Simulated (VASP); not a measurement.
Method: PBE GGA, VASP's PBE PAW potentials (set 64) (plane waves; VASP).

VASP input:

**INCAR**
```
GGA=PE
LMAXMIX=4   # l cut-off of mixed one-centre charges
LCHARG=F
ICHARG=11   # fixed density
SIGMA=0.05
NELM=100
EDIFF=1E-6
ALGO=Normal   # blocked Davidson
ENCUT=520   # plane-wave cut-off (eV)
LWAVE=F
ISMEAR=0   # Gaussian
LASPH=T
LREAL=F
SYSTEM=SnS2
PREC=Accurate
```

### KPOINTS
```
k-points along high-symmetry lines
10
Line-mode
Reciprocal
  0.000000   0.000000   0.000000 ! GAMMA
  0.500000  -0.000000   0.000000 ! M

  0.500000  -0.000000   0.000000 ! M
  0.333333   0.333333   0.000000 ! K

  0.333333   0.333333   0.000000 ! K
  0.000000   0.000000   0.000000 ! GAMMA

  0.000000   0.000000   0.000000 ! GAMMA
  0.000000   0.000000   0.500000 ! A

  0.000000   0.000000   0.500000 ! A
  0.500000  -0.000000   0.500000 ! L

  0.500000  -0.000000   0.500000 ! L
  0.333333   0.333333   0.500000 ! H

  0.333333   0.333333   0.500000 ! H
  0.000000   0.000000   0.500000 ! A

  0.500000  -0.000000   0.500000 ! L
  0.500000  -0.000000   0.000000 ! M

  0.333333   0.333333   0.500000 ! H
  0.333333   0.333333   0.000000 ! K
```

POSCAR:
```
SnS2
1.0
  1.8509327816  -3.2059099059   0.0000000000
  1.8509327816   3.2059099059   0.0000000000
  0.0000000000   0.0000000000   6.6375591973
Sn S
1 2
Cartesian
  0.0000000000   0.0000000000   0.0000000000
  1.8509327816   1.0686387726   1.4783122501
  1.8509327816  -1.0686387726   5.1592469472
```

POTCAR, in this order: Sn_d S (PBE.64 set). Program: vasp_std. Read from the step before: CHGCAR.

What VASP printed:

File OUTCAR:
```
 ion  position               nearest neighbor table
   1  0.000  0.000  0.000-   2 2.60   3 2.60   3 2.60   2 2.60   3 2.60   2 2.60
   2  0.333  0.667  0.223-   1 2.60   1 2.60   1 2.60
   3  0.667  0.333  0.777-   1 2.60   1 2.60   1 2.60
  LATTYP: Found a hexagonal cell.
 ALAT       =     3.7018658116
 C/A-ratio  =     1.7930307405
 Subroutine PRICEL returns:
 Original cell was already a primitive cell.
 Subroutine GETGRP returns: Found 12 space group operations
The static configuration has the point symmetry D_3d.
The dynamic configuration has the point symmetry D_3d.
 Subroutine INISYM returns: Found 12 space group operations
   k-points           NKPTS =     90   k-points in BZ     NKDIM =     90   number of bands    NBANDS=     17
   number of dos      NEDOS =    301   number of ions     NIONS =      3
   total plane-waves  NPLWV =  39200
   dimension x,y,z NGX =    28 NGY =   28 NGZ =   50
   dimension x,y,z NGXF=    56 NGYF=   56 NGZF=  100
   ions per type =               1   2
   PREC   = accura    normal or accurate (medium, high low for compatibility)
   ISTART =      0    job   : 0-new  1-cont  2-samecut
   ICHARG =     11    charge: 1-file 2-atom 10-const
   ISPIN  =      1    spin polarized calculation?
   LNONCOLLINEAR =      F non collinear calculations
   LSORBIT =      F    spin-orbit coupling
...
```

### OSZICAR
```
       N       E                     dE             d eps       ncg     rms          rms(c)
DAV:   1     0.201759478245E+03    0.20176E+03   -0.12751E+04  3094   0.175E+03
DAV:   2     0.987430021662E+01   -0.19189E+03   -0.18785E+03  3448   0.400E+02
DAV:   3    -0.115532885566E+02   -0.21428E+02   -0.20786E+02  3887   0.125E+02
DAV:   4    -0.122646264895E+02   -0.71134E+00   -0.71051E+00  3843   0.237E+01
DAV:   5    -0.122860643197E+02   -0.21438E-01   -0.21435E-01  4804   0.406E+00
DAV:   6    -0.122863363784E+02   -0.27206E-03   -0.27205E-03  4060   0.382E-01
DAV:   7    -0.122863436341E+02   -0.72558E-05   -0.72558E-05  4846   0.619E-02
DAV:   8    -0.122863436971E+02   -0.62974E-07   -0.62979E-07  3498   0.621E-03
   1 F= -.12286344E+02 E0= -.12286344E+02  d E =-.496778E-15
```

OUTCAR:
```
 val. band max:        2.9509698340   @ k =   0.1667   0.0000   0.0000

 cond. band min:       4.4770647844   @ k =   0.5000   0.0000   0.4444



 k-point     1 :       0.0000    0.0000    0.0000
  band No.  band energies     occupation
      1     -17.7970      2.00000
      2     -17.7970      2.00000
      3     -17.7635      2.00000
      4     -17.7393      2.00000
      5     -17.7393      2.00000
      6     -10.3247      2.00000
      7      -8.5698      2.00000
      8      -2.0737      2.00000
      9       2.4744      2.00000
     10       2.4744      2.00000
     11       2.6574      2.00000
     12       2.8185      2.00000
     13       2.8185      2.00000
     14       4.9594      0.00000
     15       6.7344      0.00000
     16       8.3793      0.00000
     17       8.3793      0.00000

 k-point     2 :       0.0556    0.0000    0.0000
  band No.  band energies     occupation
      1     -17.7986      2.00000
      2     -17.7954      2.00000
      3     -17.7622      2.00000
      4     -17.7404      2.00000
      5     -17.7392      2.00000
      6     -10.2920      2.00000
      7      -8.5467      2.00000
      8      -2.0755      2.00000
      9       2.1644      2.00000
     10       2.3529      2.00000
     11       2.6568      2.00000
     12       2.7040      2.00000
     13       2.8731      2.00000
     14       5.1561      0.00000
     15       6.9267      0.00000
     16       8.2738      0.00000
     17       8.4525      0.00000

 k-point     3 :       0.1111    0.0000    0.0000
  band No.  band energies     occupation
      1     -17.8036      2.00000
      2     -17.7909      2.00000
      3     -17.7587      2.00000
      4     -17.7433      2.00000
      5     -17.7387      2.00000
      6     -10.1944      2.00000
      7      -8.4799      2.00000
      8      -2.0899      2.00000
      9       1.5290      2.00000
     10       2.1046      2.00000
     11       2.3278      2.00000
     12       2.6783      2.00000
...
```

The density is held fixed in this step, so its total energy and stress have no physical meaning. Without a dispersion term in the relaxation, distances and binding between the weakly bound layers, chains or molecules are unreliable, and so is what depends on them. Unless said otherwise, spin-orbit coupling is left out, though it shifts the bands of the heavy elements here.

The compound is SnS2 in the 1T layered structure. It was relaxed first, which changed the volume by +16 %.
